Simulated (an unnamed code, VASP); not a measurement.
# Cross-check of Te2Mo between VASP and the unnamed code

One calculation is typed for both programs; each brings its own data sets. How far apart do they land? The cell is taken from a series of runs on this material, whose earlier steps may have relaxed, scaled, displaced or heated it; both programs get it as it stands.

Main program and level: unnamed code; plane waves, with VASP 6.6.1 beside it; PBEsol.

**1. Starting point**

The cell holds 3 atoms: 1 Mo and 2 Te. Cell: a = 3.601 Å, b = 3.473 Å, c = 30.424 Å, α = 90.0°, β = 90.0°, γ = 121.2°. Vacuum lies along c.

**2. The unnamed code: zone-centre phonons, PBEsol**

The unnamed code runs on its PAW soft_1 files.

Second derivatives magnify differences that forces hide, and they need a tight electronic threshold.

Input file input.yaml:

```yaml
crystal:
  lattice:
    - [3.6010829685, 0.0, 0.0]
    - [-1.8005414842, 2.9701231731, 0.0]
    - [0.0, 0.0, 30.424]
  atoms:
    - { symbol: Mo, position: [0.0, 0.0, 0.328687878] }
    - { symbol: Te, position: [0.3383864688, 0.6767729376, 0.3886476708] }
    - { symbol: Te, position: [0.6616135312, 0.3232270624, 0.2687280852] }
  periodic: [true, true, false]
kpoints:
  mp_grid: { grid: [15, 15, 1] }
hamiltonian:
  xc: pbesol
  pseudopotentials: { kind: paw, paw: { folder: soft_1 }, xc_functional: pbe }
scf:
  occupations: { method: methfessel_paxton, width: 0.2 }
output:
  eigenvalues: true
phonons:
  method: dfpt
```

Command:

```bash
> dft run input.yaml --threads 4 --pin off --max-ram 16384MiB --backend cpu --events-out ev --progress --plain --runs-dir out
```

Numbers of over 12 decimals in the logs are rounded to 6 here.

What it wrote:

```text
Warning: crystal.symmetry: narrowed to the stabiliser of the run's FFT grids — unitary ops 4 → 2. A phonons.method: dfpt run fills in the rows of the dynamical matrix that it does not solve by its symmetry operations, which is exact only for operations that map its FFT grids onto themselves: filled in by any other, the frequencies could depend on the order in which like atoms are typed, or, by more than the grids' own error, on where the crystal sits among the grids' points. Excluded: 2 operations. The run can therefore solve more perturbations, solve them on more k-points, or both, and cost more. [rest of the remark cut]
Engine: dft, aarch64-unknown-linux-gnu
Pseudopotentials: kind: paw
Pseudopotential: Mo, paw, valence charge 14, recommended cutoff 420 eV (normal), soft_1/Mo.paw
Pseudopotential: Te, paw, valence charge 16, recommended cutoff 420 eV (normal), soft_1/Te.paw
Functional definition: PBEsol
  exchange = pbesol_x
  correlation = pbesol_c
Crystal: 3 atoms, lattice volume = 325.405 Å³
Basis set: ecut = 420 eV, 6295 PW (Γ), exchange–correlation on 60×60×432 points (8 copies of the dense FFT grid, shifted against one another)
Bands: 28, of which v1, the nominal top of the filled ones, is band 23 counted from 1 (22 counted from 0)
Symmetry: 4 space group operations
k-points: 64 of 225 (irreducible under 2 space group operations, time reversal used)
Non-local potential: Mo, projectors of the file, l = 0: 3, l = 1: 2, l = 2: 2, l = 3: 1
Non-local potential: Te, projectors of the file, l = 0: 2, l = 1: 2, l = 2: 2, l = 3: 1
PAW form: soft (Blöchl's): semilocal exchange-correlation on the pseudo side does not see the compensation charge
PAW frozen core: Mo, regenerated for the run's functional, and the local potential with it (the file was generated under x = pbe(κ = 0.804, μ = 0.219515), c = pbe(β = 0.066725))
PAW frozen core: Te, regenerated for the run's functional, and the local potential with it (the file was generated under x = pbe(κ = 0.804, μ = 0.219515), c = pbe(β = 0.066725))
PAW one-centre angular grid: Mo, 590 points (default); XC on 64 Gauss nodes
PAW one-centre angular grid: Te, 590 points (default); XC on 64 Gauss nodes
Initial density: superposition of atomic densities (neutral atoms: chi_scale 0, normalization atom)
Initial wavefunctions: pseudopotential atomic-orbital guess
Functional: x = pbesol(κ = 0.804, μ = 0.123457), c = pbesol(β = 0.046)
SCF iter   1: F=—  HF=-18701.649252 eV  |F-HF|=—  |Δ(HF+E_count)|=         —  Δρ=2.41e-2  dr2=2.61e0  ethr=3.10e-3  ⟨swp⟩=15.2  Hψ=13653  notcnv=0
preconditioner: auto → LDOS  [metal: Δε(μ)=0.007 eV  Ē_g=7.612 eV  σ=0.200 eV  W_gap=0.03  n_scr=18 (ndim 8)  ℏωp=8.7 eV  f_vac=0.738  D(μ)=1.23/eV (n_scr^D=6)  β→1.0]
SCF iter   2: F=—  HF=-18701.292987 eV  |F-HF|=—  |Δ(HF+E_count)|=   3.56e-1  S|Δr|=    0.00e0  Δρ=1.85e-2  dr2=1.50e0  ethr=3.10e-3  ⟨swp⟩=4.0  Hψ=5004  notcnv=0
SCF iter   3: F=—  HF=-18700.926093 eV  |F-HF|=—  |Δ(HF+E_count)|=   3.67e-1  S|Δr|=    0.00e0  Δρ=3.63e-3  dr2=6.64e-2  ethr=3.10e-3  ⟨swp⟩=4.3  Hψ=4842  notcnv=0  defer=2
SCF iter   4: F=—  HF=-18700.913914 eV  |F-HF|=—  |Δ(HF+E_count)|=   1.22e-2  S|Δr|=    0.00e0  Δρ=6.18e-4  dr2=1.47e-3  ethr=1.44e-4  ⟨swp⟩=3.5  Hψ=3887  notcnv=0  defer=2
SCF iter   5: F=—  HF=-18700.913764 eV  |F-HF|=—  |Δ(HF+E_count)|=   1.50e-4  S|Δr|=    0.00e0  Δρ=2.27e-4  dr2=4.10e-4  ethr=3.19e-6  ⟨swp⟩=3.4  Hψ=4083  notcnv=0  defer=2
SCF iter   6: F=—  HF=-18700.913726 eV  |F-HF|=—  |Δ(HF+E_count)|=   3.88e-5  S|Δr|=    0.00e0  Δρ=5.51e-5  dr2=8.82e-6  ethr=8.92e-7  ⟨swp⟩=3.8  Hψ=4045  notcnv=0  defer=2
SCF iter   7: F=—  HF=-18700.913730 eV  |F-HF|=—  |Δ(HF+E_count)|=   4.77e-6  S|Δr|=    0.00e0  Δρ=1.33e-5  dr2=4.74e-7  ethr=1.92e-8  ⟨swp⟩=4.1  Hψ=4138  notcnv=0  defer=2
SCF iter   8: F=—  HF=-18700.913824 eV  |F-HF|=—  |Δ(HF+E_count)|=   9.35e-5  S|Δr|=    0.00e0  Δρ=2.53e-6  dr2=2.42e-8  ethr=1.03e-9  ⟨swp⟩=3.8  Hψ=4056  notcnv=0  defer=2
SCF iter   9: F=—  HF=-18700.913824 eV  |F-HF|=—  |Δ(HF+E_count)|=   3.20e-8  S|Δr|=    0.00e0  Δρ=6.01e-7  dr2=1.41e-9  ethr=5.26e-11  ⟨swp⟩=4.0  Hψ=4348  notcnv=0  defer=2
SCF iter  10: F=—  HF=-18700.913824 eV  |F-HF|=—  |Δ(HF+E_count)|=   4.47e-9  S|Δr|=    0.00e0  Δρ=1.91e-7  dr2=1.42e-10  ethr=3.05e-12  ⟨swp⟩=3.4  Hψ=3979  notcnv=0  defer=2
SCF iter  11: F=—  HF=-18700.913824 eV  |F-HF|=—  |Δ(HF+E_count)|=  5.46e-11  S|Δr|=    0.00e0  Δρ=6.02e-8  dr2=1.21e-11  ethr=1.00e-12  ⟨swp⟩=3.2  Hψ=3820  notcnv=0  defer=2
SCF iter  12: F=-18700.913824 eV  HF=-18700.913824 eV  |F-HF|=2.91e-11  |Δ(HF+E_count)|=   2.09e-9  S|Δr|=    0.00e0  Δρ=1.27e-8  dr2=5.50e-13  ethr=1.00e-12  ⟨swp⟩=15.6  Hψ=14061  notcnv=0
SCF 1 converged in 12 iterations: F = -18700.913824 eV  dr2 = 5.50e-13
  greatest PAW one-centre occupation: 0.998 electrons in one spin orbital (limit 2), on the Mo atom at site 0 (counted from 0), in its partial waves of l = 0
DFPT response loops at Γ: preconditioner auto → none (partly filled bands, converged f_vac=0.743); β = 0.50; Broyden in place of MSR1
SCF converged after 12 iterations
Stability not checked: this state was not tested for a lower state beside it, because cold or Methfessel-Paxton smearing, or corrected tetrahedra, fill the levels in a way that the test cannot read (fill_not_monotonic; see scf.lower_state_search)
Free energy (F): -18700.913824 eV
Harris-Foulkes:  -18700.913824 eV  (|F-HF|=2.91e-11)
Internal energy: -18700.916785 eV  (E = F + TS)
E sigma→0 (E₀):  -18700.914564 eV
Entropy (-TS):   0.002961 eV (0.987 meV/atom)
Fermi energy:    -4.250831 eV
--- Per-component energies (eV) ---
  E_band       = -1364.024736
  E_kinetic    = 767.639113
  E_local      = -107002.342925  (includes V_loc(G=0)·N_el)
  E_nonlocal   = 288.995390
  E_hartree    = 52979.691215
  E_xc         = -417.753033
  E_vxc        = -422.373980  (∫ρ·V_xc dr)
  E_paw        = -12342.882574  (= ΣΔE_a)
  E_vpaw       = -955.324851  (= ΣTr[D̂ρ^β])
  E_aug_tail   = 0.000217  (compensation charges beyond the density's cutoff)
  E_ewald      = 47024.776890
  E_core_change = 0.958922  (= ΣΔE_core)
  E_smearing   = 0.002961  (= −TS)
  E_closure    = 0.000000  (closes the sum)
  Σ components = -18700.913824   (vs F -18700.913824, Δ=0.00e0)
--- Band table (eV; the first three rows and the last of 64) ---
  k-point 0: bands = [... 19 lower, -6.7081, -5.5254, -5.2821, -4.9396, -3.1834, -2.7666, -0.8042, -0.6818, ... 1 higher]
  k-point 1: bands = [... 19 lower, -6.4344, -5.5432, -5.3861, -5.0334, -3.1490, -3.0772, -1.0407 (-1.0408°), -0.9295, ... 1 higher]
  k-point 2: bands = [... 19 lower, -6.2634, -5.7628, -5.6080, -5.2247, -3.5795, -3.1287, -1.8353, -1.1745, ... 1 higher]
  k-point 63: bands = [... 19 lower, -7.8017, -7.5891, -6.7128, -4.4801, -4.1325, -3.4737, -2.8659, -1.3182, ... 1 higher]
  ° read free of the cell's end (the report's vacuum.weakly_bound_levels)
--- Phonons (Γ-DFPT): 9 representative perturbations + reference, on 64 of 225 k-points (Σ response iterations 41) ---
  ASR residual: 1.025e-4 → 0.000e0 eV/Å²; symmetrization residual: 6.154e-5 eV/Å²
  The last average, over the group as it would stand without the narrowing to the FFT grids, took up to 1.053e-5 eV/Å² of the zone centre's force constants
  ASR residual per site (eV/Å²): 1.02e-4 6.25e-5 6.01e-5
  Γ frequencies (cm⁻¹): 0.00 0.00 0.00 110.91 113.47 159.09 163.30 177.91 251.58
  non-analytic LO–TO correction: not included (Born effective charges unavailable; polar crystals: no LO–TO splitting at Γ)
```

The job ended after 3.3 min (4 threads of Arm Neoverse V1, shared host; peak memory 2.2 GiB).

The column dr2 measures how far the density is from self-consistency, as an energy; F and HF (Harris–Foulkes) agree once it is small.

[end of part 1 of 2]

[Lines on the potential files, build, host, timing and source positions are cut from VASP's logs without a mark.]

[Logs are printed without paths, hosts, clocks, repeated set-up lines and the standing remarks that a program may print on its own settings, such as how far it seeks lower states.]

[Hosts, paths, dates, database ids (printed as entryN), source tags and the programs' standing remarks are cut or masked in the printed files.]

[VASP runs that did not converge can be left out without a line of their own.]
